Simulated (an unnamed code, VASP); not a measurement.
# Cross-check of MgSn4S8Br2 (SnS2 (12) / MgBr2 (3)) between VASP and the unnamed code, part 2 of 2

Wanted: the spread between two codes on one cell, functional and k mesh. The cell is taken from a series of runs on this material, whose earlier steps may have relaxed, scaled, displaced or heated it; both programs get it as it stands.

VASP 6.6.1 and the unnamed code.

So far: The structure; the unnamed code: single point, PBE; VASP: single point, PBE.

### 3. VASP: single point, PBE (continued)

Level of this step: PBE; plane waves and PAW (S, Sn_d, Br, Mg) (VASP).

Numbers of over 12 decimals in the logs are rounded to 6 here.

Parts of OUTCAR (step 3):

```text
ion  position               nearest neighbor table
   1  0.333  0.667  0.000-   9 2.63   9 2.63   9 2.63
   2  0.667  0.333  0.100-   9 2.63   9 2.63   9 2.63
   3  0.333  0.667  0.195-  10 2.63  10 2.63  10 2.63
   4  0.667  0.333  0.295-  10 2.63  10 2.63  10 2.63
   5  0.333  0.667  0.390-  11 2.63  11 2.63  11 2.63
   6  0.667  0.333  0.490-  11 2.63  11 2.63  11 2.63
   7  0.333  0.667  0.585-  12 2.63  12 2.63  12 2.63
   8  0.667  0.333  0.685-  12 2.63  12 2.63  12 2.63
   9  0.000  0.000  0.050-   2 2.63   2 2.63   2 2.63   1 2.63   1 2.63   1 2.63
  10  0.000  0.000  0.245-   3 2.63   3 2.63   3 2.63   4 2.63   4 2.63   4 2.63
  11  0.000  0.000  0.440-   5 2.63   6 2.63   6 2.63   5 2.63   6 2.63   5 2.63
  12  0.000  0.000  0.635-   8 2.63   8 2.63   8 2.63   7 2.63   7 2.63   7 2.63
  13  0.333  0.667  0.789-  15 2.68  15 2.68  15 2.68
  14  0.667  0.333  0.895-  15 2.68  15 2.68  15 2.68
  15  0.000  0.000  0.842-  13 2.68  14 2.68  14 2.68  13 2.68  14 2.68  13 2.68

  LATTYP: Found a hexagonal cell.
 ALAT       =     3.8300000000
 C/A-ratio  =     7.4153041824

 Subroutine GETGRP returns: Found 12 space group operations
 (whereof  6 operations were pure point group operations)

The static configuration has the point symmetry C_3v.
 The point group associated with its full space group is D_3d.

 Found     10 irreducible k-points:

   k-points           NKPTS =     10   k-points in BZ     NKDIM =     10   number of bands    NBANDS=     75

   dimension x,y,z NGX =    28 NGY =   28 NGZ =  192
   dimension x,y,z NGXF=    56 NGYF=   56 NGZF=  384

   ENCUT  =  400.0 eV  29.40 Ry    5.42 a.u.   6.25  6.25 46.31*2*pi/ulx,y,z

   NELECT =     120.0000    total number of electrons

 k-points in reciprocal lattice and weights: Automatic mesh
   0.00000000  0.00000000  0.00000000       0.016
   0.12500000 -0.00000000  0.00000000       0.094
   0.25000000 -0.00000000  0.00000000       0.094
   0.37500000  0.00000000  0.00000000       0.094
   0.50000000 -0.00000000  0.00000000       0.047
   0.12500000  0.12500000  0.00000000       0.094
   0.25000000  0.12500000  0.00000000       0.188
   0.37500000  0.12500000  0.00000000       0.188
   0.25000000  0.25000000  0.00000000       0.094
   0.37500000  0.25000000  0.00000000       0.094

 average (electrostatic) potential at core
       1 -86.8100       2 -86.8395       3 -86.8462       4 -86.8453       5 -86.8453
       6 -86.8462       7 -86.8394       8 -86.8099       9-102.9574      10-102.9500
      11-102.9500      12-102.9574      13 -61.0034      14 -61.0034      15 -37.3263

 E-fermi :   4.4304

 k-point     1 :       0.0000    0.0000    0.0000
  band No.  band energies     occupation
    ...
     56       3.0770      2.00000
     57       3.1226      2.00000
     58       3.1226      2.00000
     59       3.2938      2.00000
     60       3.9624      2.00000
     61       4.8685      0.00000
     62       5.3411      0.00000
     63       5.6570      0.00000
     64       5.9534      0.00000
     65       6.7563      0.00000
    ...

 k-point     2 :       0.1250   -0.0000    0.0000
  band No.  band energies     occupation
    ...
     56       3.2382      2.00000
     57       3.2773      2.00000
     58       3.2979      2.00000
     59       3.5611      2.00000
     60       3.9414      2.00000
     61       5.6305      0.00000
     62       5.7123      0.00000
     63       5.8220      0.00000
     64       5.9131      0.00000
     65       7.3786      0.00000
    ...

 k-point     3 :       0.2500   -0.0000    0.0000
  band No.  band energies     occupation
    ...
     56       3.2190      2.00000
     57       3.2721      2.00000
     58       3.3660      2.00000
     59       3.5174      2.00000
     60       3.7189      2.00000
     61       5.3312      0.00000
     62       5.5332      0.00000
     63       5.7796      0.00000
     64       5.9546      0.00000
     65       7.8821      0.00000
    ...

  Total       -5.0315149     -5.0315149      4.8085160     -0.0000000      0.0000000      0.0000000
  in kB      -22.3436142    -22.3436142     21.3533353     -0.0000000      0.0000000      0.0000000
  external PRESSURE =      -7.7779644 kB  Pullay stress =       0.0000000 kB

  energy-cutoff  :      400.00
  volume of cell :      360.79
      direct lattice vectors                 reciprocal lattice vectors
     3.830000000  0.000000000  0.000000000     0.261096606  0.150744196  0.000000000
    -1.915000000  3.316877296  0.000000000     0.000000000  0.301488391  0.000000000
     0.000000000  0.000000000 28.400615019     0.000000000  0.000000000  0.035210505

 POSITION                                       TOTAL-FORCE (eV/Angst)
 -----------------------------------------------------------------------------------
     -0.00000      2.21125      0.00000         0.000000      0.000000      0.037370
      1.91500      1.10563      2.84170         0.000000      0.000000     -0.018857
     -0.00000      2.21125      5.53423         0.000000     -0.000000      0.017439
      1.91500      1.10563      8.37593        -0.000000     -0.000000     -0.022165
     -0.00000      2.21125     11.06845         0.000000      0.000000      0.022165
      1.91500      1.10563     13.91015        -0.000000      0.000000     -0.017439
     -0.00000      2.21125     16.60268        -0.000000     -0.000000      0.018857
      1.91500      1.10563     19.44438        -0.000000     -0.000000     -0.037370
      0.00000      0.00000      1.42085        -0.000000     -0.000000     -0.008817
      0.00000      0.00000      6.95508         0.000000      0.000000     -0.000461
      0.00000      0.00000     12.48930        -0.000000      0.000000      0.000461
      0.00000      0.00000     18.02353         0.000000      0.000000      0.008817
     -0.00000      2.21125     22.41512        -0.000000      0.000000      0.084039
      1.91500      1.10563     25.42987         0.000000      0.000000     -0.084039
      0.00000      0.00000     23.92250         0.000000      0.000000      0.000000
 -----------------------------------------------------------------------------------
    total drift:                                0.000000      0.000000      0.000087

  FREE ENERGIE OF THE ION-ELECTRON SYSTEM (eV)
  ---------------------------------------------------
  free  energy   TOTEN  =       -61.5717007981 eV

  energy  without entropy=      -61.5717007966  energy(sigma->0) =      -61.57170080

 total charge
# of ion       s       p       d       tot
------------------------------------------
    1        1.365   2.317   0.000   3.681
    2        1.367   2.311   0.000   3.678
    3        1.367   2.311   0.000   3.678
    4        1.367   2.311   0.000   3.678
    5        1.367   2.311   0.000   3.678
    6        1.367   2.311   0.000   3.678
    7        1.367   2.311   0.000   3.678
    8        1.365   2.317   0.000   3.681
    9        1.031   0.966  10.108  12.105
   10        1.034   0.967  10.107  12.108
   11        1.034   0.967  10.107  12.108
   12        1.031   0.966  10.108  12.105
   13        1.611   3.291   0.013   4.914
   14        1.611   3.291   0.013   4.914
   15        0.134   0.120   0.036   0.290
--------------------------------------------------
tot         18.416  29.066  40.491  87.973

[... 3 further parts left out ...]
```

The run ends at a pressure of -0.78 GPa, with forces up to 0.084 eV/Å.

### 4. Comparison

Known differences besides the potentials themselves: the data sets hold 128 valence electrons in the unnamed code (default PAW (the set named soft_2) files) and 120 in VASP; the cutoff is 420 eV in the unnamed code and 400 eV in VASP; VASP leaves aspherical gradient terms in its spheres out (LASPH is not set), the unnamed code keeps them. Total energies have different zeros and are not compared.

Compared:

```csv
quantity,unnamed code,VASP,difference
gap on the k mesh (eV),0.892,0.906,-0.014
```

A gap on the mesh is an upper bound, since the band edges may lie between its points.

### 5. Outcome

| Property | Result |
| --- | --- |
| difference in gap on the k mesh (single point, PBE) | -0.014 eV |

**Reading.** The difference in gap on the k mesh is -0.014 eV (single point, PBE), within the 0.08 eV picked in this series as the mark of a large difference. How closely two codes agree says nothing of how well the functional describes the real material.

Wall times of the underlying runs (PBE, MgSn4S8Br2, 15 atoms, k-mesh 8×8×1), on shared hosts:

| program | run | cutoff | hardware | wall time |
| --- | --- | --- | --- | --- |
| VASP | SCF | 400 eV | 8 MPI ranks of Intel Xeon 6975P-C (Granite Rapids) | not given |
| unnamed code | SCF and transmission | 420 eV | 4 threads of Intel Xeon Platinum 8559C (Emerald Rapids) | 24 s |

[Lines on the potential files, build, host, timing and source positions are cut from VASP's logs without a mark.]

[Logs are printed without paths, hosts, clocks, repeated set-up lines and the standing remarks that a program may print on its own settings, such as how far it seeks lower states.]

[Hosts, paths, dates, database ids (printed as entryN), source tags and the programs' standing remarks are cut or masked in the printed files.]
